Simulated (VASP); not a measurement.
Level of theory: PBE GGA with spin-orbit coupling, VASP's PBE PAW potentials (set 64) (plane waves; VASP).

The input files of a VASP run:

### INCAR
```
SYSTEM = Bi
PREC = Accurate; ENCUT = 400; LREAL = .FALSE.
LASPH = .TRUE.
EDIFF = 1E-6; NELM = 100; ALGO = Normal
LMAXMIX = 4
ISMEAR = 1; SIGMA = 0.1
GGA = PE; GGA_COMPAT = .FALSE.
MAGMOM = 6*0; LSORBIT = .TRUE.
ISIF = 2
LWAVE = .FALSE.; LCHARG = .FALSE.
```

### KPOINTS
```
Automatic mesh
0
Gamma
8 8 8
0 0 0
```

File POSCAR:
```
Bi
1
    4.1658200000    -2.2750000000     0.0000000000
    4.1658200000     2.2750000000     0.0000000000
    2.9234170000     0.0000000000     3.7394270000
Bi
2
Direct
  0.2340000000   0.2340000000   0.2340000000
  0.7660000000   0.7660000000   0.7660000000
```

POTCAR, in this order: Bi_d (PBE.64 set). Program: vasp_ncl.

Output of the run:

### OUTCAR
```
 ion  position               nearest neighbor table
   1  0.234  0.234  0.234-   2 3.07   2 3.07   2 3.07   2 3.53   2 3.53   2 3.53
   2  0.766  0.766  0.766-   1 3.07   1 3.07   1 3.07   1 3.53   1 3.53   1 3.53
  LATTYP: Found a trigonal (rhomboedric) cell.
 ALAT       =     4.7465441399
 COS(alpha) =     0.5405504351
 Subroutine PRICEL returns:
 Original cell was already a primitive cell.
 Subroutine GETGRP returns: Found 12 space group operations
The static configuration has the point symmetry D_3d.
The dynamic configuration has the point symmetry D_3d.
The overall configuration has the point symmetry D_3d.
 Subroutine INISYM returns: Found 12 space group operations
 Subroutine IBZKPT returns following result:
 Found     65 irreducible k-points:

 Following reciprocal coordinates:
            Coordinates               Weight
  0.000000  0.000000  0.000000      1.000000
  0.125000  0.000000  0.000000      6.000000
  0.250000  0.000000  0.000000      6.000000
  0.375000  0.000000  0.000000      6.000000
  0.500000  0.000000  0.000000      3.000000
  0.125000  0.125000  0.000000      6.000000
  0.250000  0.125000  0.000000     12.000000
...
```

File OSZICAR:
```
       N       E                     dE             d eps       ncg     rms          rms(c)
DAV:   1     0.330777804326E+03    0.33078E+03   -0.13832E+04  4954   0.161E+03
DAV:   2     0.278379498239E+02   -0.30294E+03   -0.29736E+03  4968   0.482E+02
DAV:   3    -0.770481115796E+01   -0.35543E+02   -0.34891E+02  5824   0.192E+02
DAV:   4    -0.931139382553E+01   -0.16066E+01   -0.16022E+01  5636   0.442E+01
DAV:   5    -0.939463179425E+01   -0.83238E-01   -0.83232E-01  6364   0.889E+00    0.110E+00
DAV:   6    -0.938922142977E+01    0.54104E-02   -0.31467E-02  6796   0.160E+00    0.672E-01
DAV:   7    -0.938627247765E+01    0.29490E-02   -0.82112E-03  6482   0.650E-01    0.541E-01
DAV:   8    -0.938651237011E+01   -0.23989E-03   -0.15417E-03  6764   0.290E-01    0.720E-02
DAV:   9    -0.938658338279E+01   -0.71013E-04   -0.21615E-04  6034   0.111E-01    0.194E-02
DAV:  10    -0.938660261569E+01   -0.19233E-04   -0.34508E-05  5362   0.452E-02    0.860E-03
DAV:  11    -0.938660428685E+01   -0.16712E-05   -0.67164E-06  4800   0.171E-02    0.495E-03
DAV:  12    -0.938660466310E+01   -0.37625E-06   -0.85419E-07  3766   0.759E-03
   1 F= -.93866047E+01 E0= -.93867306E+01  d E =0.377914E-03  mag=     0.0000     0.0000     0.0000
```

**OUTCAR**
```
------------------------ aborting loop because EDIFF is reached ----------------------------------------
  FORCE on cell =-STRESS in cart. coord.  units (eV):
  Direction    XX          YY          ZZ          XY          YZ          ZX
  --------------------------------------------------------------------------------------
  Total        1.0304203      1.1244350      1.1140573      0.0000000      0.0000000     -0.0312360
  in kB       23.2920669     25.4172151     25.1826338      0.0000000      0.0000000     -0.7060718
  external PRESSURE =      24.6306386 kB  Pullay stress =       0.0000000 kB
  volume of cell :       70.88
      direct lattice vectors                 reciprocal lattice vectors
     4.165820000 -2.275000000  0.000000000     0.120024389 -0.219780220 -0.093832916
     4.165820000  2.275000000  0.000000000     0.120024389  0.219780220 -0.093832916
     2.923417000  0.000000000  3.739427000     0.000000000  0.000000000  0.267420650
 POSITION                                       TOTAL-FORCE (eV/Angst)
 -----------------------------------------------------------------------------------
      2.63368      0.00000      0.87503         0.123965      0.000000      0.041186
      8.62137      0.00000      2.86440        -0.123965      0.000000     -0.041186
 -----------------------------------------------------------------------------------
    total drift:                               -0.000000     -0.000000     -0.000000
  FREE ENERGIE OF THE ION-ELECTRON SYSTEM (eV)
  ---------------------------------------------------
  free  energy   TOTEN  =        -9.3866046631 eV

  energy  without entropy=       -9.3869825767  energy(sigma->0) =       -9.38673063

 Ion:    1  E_soc:     -1.6970762

 Ion:    2  E_soc:     -1.6970762
```
(Selected blocks of OUTCAR.)

### OUTCAR
```
 val. band max:        6.1427770853   @ k =   0.3750   0.3750   0.3750

 cond. band min:       6.2108131229   @ k =   0.5000   0.0000   0.0000


 Fermi energy:         6.1897298250

 k-point     1 :       0.0000    0.0000    0.0000
  band No.  band energies     occupation
      1     -18.0710      1.00000
      2     -18.0710      1.00000
      3     -18.0603      1.00000
      4     -18.0603      1.00000
      5     -18.0004      1.00000
      6     -18.0004      1.00000
      7     -17.9967      1.00000
      8     -17.9967      1.00000
      9     -15.1800      1.00000
     10     -15.1800      1.00000
     11     -15.1597      1.00000
     12     -15.1597      1.00000
     13     -15.1590      1.00000
     14     -15.1590      1.00000
     15     -14.9468      1.00000
     16     -14.9468      1.00000
     17     -14.9454      1.00000
     18     -14.9454      1.00000
     19     -14.9369      1.00000
     20     -14.9369      1.00000
     21      -6.7171      1.00000
     22      -6.7171      1.00000
     23      -1.1268      1.00000
     24      -1.1268      1.00000
     25       3.5293      1.00000
     26       3.5293      1.00000
     27       5.5380      1.00000
     28       5.5380      1.00000
     29       5.7448      1.00000
     30       5.7448      1.00000
     31       7.4155     -0.00000
     32       7.4155     -0.00000
     33       9.5711      0.00000
     34       9.5711      0.00000
     35       9.9234      0.00000
     36       9.9234      0.00000
     37      11.8903      0.00000
     38      11.8904      0.00000

 k-point     2 :       0.1250    0.0000    0.0000
  band No.  band energies     occupation
      1     -18.0681      1.00000
      2     -18.0681      1.00000
      3     -18.0579      1.00000
      4     -18.0579      1.00000
      5     -18.0011      1.00000
      6     -18.0011      1.00000
      7     -17.9975      1.00000
      8     -17.9975      1.00000
      9     -15.1740      1.00000
     10     -15.1740      1.00000
...
```

The compound is Bi in the a7 structure, a semimetal: the printed band edges are only the nearest levels below and above the Fermi energy on the 8 8 8 mesh, and their distance is no band gap. The cell was not relaxed at this level.
